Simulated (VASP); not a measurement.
All values below come from PBE GGA with D3 dispersion (Becke-Johnson damping), VASP's PBE PAW potentials (set 64) (plane waves; VASP).

VASP ran on this input.

INCAR:
```
SYSTEM = MoSe2 slab of MoSe2/Bi
NELMIN = 4
LWAVE = .True.
IDIPOL = 3
SIGMA = 0.05
GGA = PE   # PBE
LMAXMIX = 4   # l cut-off of mixed one-centre charges
DIPOL = 0.5 0.5 0.5
LCHARG = .False.
NELM = 100   # most electronic steps
ALGO = Normal   # blocked Davidson
ISIF = 2
EDIFF = 1E-5   # SCF stop (eV)
IVDW = 12   # D3, Becke-Johnson
SYMPREC = 1E-4
ENCUT = 350
LDIPOL = .True.
LASPH = .True.   # aspherical one-centre terms
EDIFFG = -0.03   # ionic stop
PREC = Normal
ISMEAR = 0   # Gaussian
LREAL = Auto
IBRION = 2   # conjugate gradients
NSW = 70
```

### POSCAR
```
MoSe2 slab of MoSe2/Bi
1
    8.7045220000     0.0000000000     0.0000000000
   -4.3522610000     7.5383370000     0.0000000000
    0.0000000000     0.0000000000    18.3359400000
Mo Se
7 14
Direct
  0.2380950000   0.0476190000   0.5000000000
  0.3809520000   0.4761900000   0.5000000000
  0.5238100000   0.9047620000   0.5000000000
  0.6666670000   0.3333330000   0.5000000000
  0.8095240000   0.7619050000   0.5000000000
  0.9523810000   0.1904760000   0.5000000000
  0.0952380000   0.6190480000   0.5000000000
  0.1904760000   0.2380950000   0.5909670000
  0.1904760000   0.2380950000   0.4090330000
  0.3333330000   0.6666670000   0.5909670000
  0.3333330000   0.6666670000   0.4090330000
  0.4761900000   0.0952380000   0.5909670000
  0.4761900000   0.0952380000   0.4090330000
  0.6190480000   0.5238100000   0.5909670000
  0.6190480000   0.5238100000   0.4090330000
  0.7619050000   0.9523810000   0.5909670000
  0.7619050000   0.9523810000   0.4090330000
  0.9047620000   0.3809520000   0.5909670000
  0.9047620000   0.3809520000   0.4090330000
  0.0476190000   0.8095240000   0.5909670000
  0.0476190000   0.8095240000   0.4090330000
```

KPOINTS:
```
Automatic mesh
0
Gamma
3 3 1
0 0 0
```

POTCAR, in this order: Mo Se (PBE.64 set). Program: vasp_std.

The run wrote:

OSZICAR:
```
       N       E                     dE             d eps       ncg     rms          rms(c)
DAV:   1     0.871466518494E+03    0.87147E+03   -0.36347E+04   450   0.940E+02
DAV:   2    -0.220697302419E+02   -0.89354E+03   -0.87169E+03   660   0.221E+02
DAV:   3    -0.142215790039E+03   -0.12015E+03   -0.11911E+03   516   0.909E+01
DAV:   4    -0.146981958609E+03   -0.47662E+01   -0.47437E+01   596   0.197E+01
DAV:   5    -0.147184880599E+03   -0.20292E+00   -0.20259E+00   700   0.357E+00    0.503E+01
DAV:   6    -0.142437857631E+03    0.47470E+01   -0.56762E+01   641   0.186E+01    0.160E+01
DAV:   7    -0.141432811021E+03    0.10050E+01   -0.39099E+01   587   0.174E+01    0.154E+01
DAV:   8    -0.139783088092E+03    0.16497E+01   -0.65161E+00   628   0.694E+00    0.325E+00
DAV:   9    -0.139772863630E+03    0.10224E-01   -0.90313E-01   660   0.257E+00    0.104E+00
DAV:  10    -0.139754927708E+03    0.17936E-01   -0.90225E-02   668   0.815E-01    0.374E-01
DAV:  11    -0.139747845133E+03    0.70826E-02   -0.10109E-02   548   0.282E-01    0.124E-01
DAV:  12    -0.139747053395E+03    0.79174E-03   -0.19781E-03   556   0.109E-01    0.883E-02
DAV:  13    -0.139746962056E+03    0.91339E-04   -0.26343E-03   540   0.107E-01    0.633E-02
DAV:  14    -0.139747542231E+03   -0.58018E-03   -0.67339E-04   692   0.655E-02    0.517E-02
DAV:  15    -0.139748037779E+03   -0.49555E-03   -0.13206E-04   588   0.314E-02    0.182E-02
DAV:  16    -0.139748259819E+03   -0.22204E-03   -0.86462E-05   484   0.177E-02    0.910E-03
DAV:  17    -0.139748450283E+03   -0.19046E-03   -0.50165E-05   436   0.127E-02    0.116E-02
DAV:  18    -0.139748705897E+03   -0.25561E-03   -0.14833E-05   388   0.904E-03    0.283E-03
DAV:  19    -0.139748884589E+03   -0.17869E-03   -0.14624E-05   388   0.643E-03    0.256E-03
DAV:  20    -0.139748943854E+03   -0.59265E-04   -0.34880E-06   348   0.381E-03    0.228E-03
DAV:  21    -0.139748968921E+03   -0.25067E-04   -0.22799E-06   332   0.273E-03    0.551E-04
DAV:  22    -0.139748972774E+03   -0.38534E-05   -0.85427E-07   324   0.157E-03
   1 F= -.14703415E+03 E0= -.14703415E+03  d E =-.147034E+03
       N       E                     dE             d eps       ncg     rms          rms(c)
DAV:   1    -0.139755776946E+03   -0.68080E-02   -0.14417E-01   505   0.105E+00    0.262E-01
DAV:   2    -0.139756411661E+03   -0.63472E-03   -0.85194E-03   532   0.257E-01    0.181E-01
DAV:   3    -0.139756392212E+03    0.19449E-04   -0.20017E-04   585   0.459E-02    0.118E-01
DAV:   4    -0.139756395824E+03   -0.36121E-05   -0.18389E-04   652   0.352E-02    0.286E-02
DAV:   5    -0.139756376507E+03    0.19317E-04   -0.12684E-04   561   0.290E-02    0.650E-03
DAV:   6    -0.139756375715E+03    0.79235E-06   -0.53434E-06   315   0.758E-03
   2 F= -.14703607E+03 E0= -.14703607E+03  d E =-.192565E-02
```

File OUTCAR:
```
------------------------ aborting loop because EDIFF is reached ----------------------------------------
 Edisp (eV)   -7.27970
  FORCE on cell =-STRESS in cart. coord.  units (eV):
  Direction    XX          YY          ZZ          XY          YZ          ZX
  --------------------------------------------------------------------------------------
  Total      -2.01510    -2.01510    -0.30570     0.00000     0.00000     0.00000
  in kB      -2.68339    -2.68338    -0.40708     0.00000     0.00000     0.00000
  external pressure =       -1.92 kB  Pullay stress =        0.00 kB
  volume of cell :     1203.16
      direct lattice vectors                 reciprocal lattice vectors
     8.704522000  0.000000000  0.000000000     0.114882816  0.066327626  0.000000000
    -4.352261000  7.538337000  0.000000000     0.000000000  0.132655253  0.000000000
     0.000000000  0.000000000 18.335940000     0.000000000  0.000000000  0.054537700
 POSITION                                       TOTAL-FORCE (eV/Angst)
 -----------------------------------------------------------------------------------
      1.86525      0.35897      9.16797         0.000000     -0.000000     -0.000000
      1.24350      3.58968      9.16797         0.000000     -0.000000     -0.000000
      0.62176      6.82040      9.16797         0.000000     -0.000000     -0.000000
      4.35227      2.51278      9.16797         0.000000     -0.000000     -0.000000
      3.73051      5.74350      9.16797         0.000000     -0.000000     -0.000000
      7.46102      1.43587      9.16797         0.000000     -0.000000     -0.000000
     -1.86526      4.66659      9.16797         0.000000     -0.000000     -0.000000
      0.62175      1.79484     10.83932        -0.000000      0.000000      0.013679
      0.62175      1.79484      7.49662        -0.000000      0.000000     -0.013679
     -0.00000      5.02556     10.83932         0.000000     -0.000000      0.013679
     -0.00000      5.02556      7.49662         0.000000      0.000000     -0.013679
      3.73051      0.71794     10.83932        -0.000000      0.000000      0.013679
      3.73051      0.71794      7.49662        -0.000000      0.000000     -0.013679
      3.10876      3.94866     10.83932         0.000000      0.000000      0.013679
      3.10876      3.94866      7.49662        -0.000000      0.000000     -0.013679
      2.48701      7.17937     10.83932        -0.000000      0.000000      0.013679
      2.48701      7.17937      7.49662        -0.000000      0.000000     -0.013679
      6.21752      2.87174     10.83932        -0.000000      0.000000      0.013679
      6.21752      2.87174      7.49662         0.000000      0.000000     -0.013679
     -3.10876      6.10246     10.83932        -0.000000      0.000000      0.013679
     -3.10876      6.10246      7.49662        -0.000000      0.000000     -0.013679
 -----------------------------------------------------------------------------------
    total drift:                                0.003087     -0.001663     -0.000003
  FREE ENERGIE OF THE ION-ELECTRON SYSTEM (eV)
  ---------------------------------------------------
  free  energy   TOTEN  =      -147.0360713766 eV

  energy  without entropy=     -147.0360713766  energy(sigma->0) =     -147.03607138

 reached required accuracy - stopping structural energy minimisation
```
(Selected blocks of OUTCAR.)

### CONTCAR
```
MoSe2 slab of MoSe2/Bi
   1.00000000000000
     8.7045220000000008    0.0000000000000000    0.0000000000000000
    -4.3522610000000004    7.5383370000000003    0.0000000000000000
     0.0000000000000000    0.0000000000000000   18.3359400000000008
  Mo              Se
     7    14
Direct
     0.2380950000000013    0.0476189999999974    0.5000000000000000
     0.3809520000000006    0.4761900000000026    0.5000000000000000
     0.5238099999999974    0.9047619999999981    0.5000000000000000
     0.6666669999999968    0.3333330000000032    0.5000000000000000
     0.8095240000000032    0.7619049999999987    0.5000000000000000
     0.9523810000000026    0.1904759999999968    0.5000000000000000
     0.0952380000000019    0.6190479999999994    0.5000000000000000
     0.1904759999999968    0.2380950000000013    0.5911513680678923
     0.1904759999999968    0.2380950000000013    0.4088486319321077
     0.3333330000000032    0.6666669999999968    0.5911513680678923
     0.3333330000000032    0.6666669999999968    0.4088486319321077
     0.4761900000000026    0.0952380000000019    0.5911513680678923
     0.4761900000000026    0.0952380000000019    0.4088486319321077
     0.6190479999999994    0.5238099999999974    0.5911513680678923
     0.6190479999999994    0.5238099999999974    0.4088486319321077
     0.7619049999999987    0.9523810000000026    0.5911513680678923
     0.7619049999999987    0.9523810000000026    0.4088486319321077
     0.9047619999999981    0.3809520000000006    0.5911513680678923
     0.9047619999999981    0.3809520000000006    0.4088486319321077
     0.0476189999999974    0.8095240000000032    0.5911513680678923
     0.0476189999999974    0.8095240000000032    0.4088486319321077
```

The cell is a thin slab with vacuum, built from MoSe2 (2H layered).
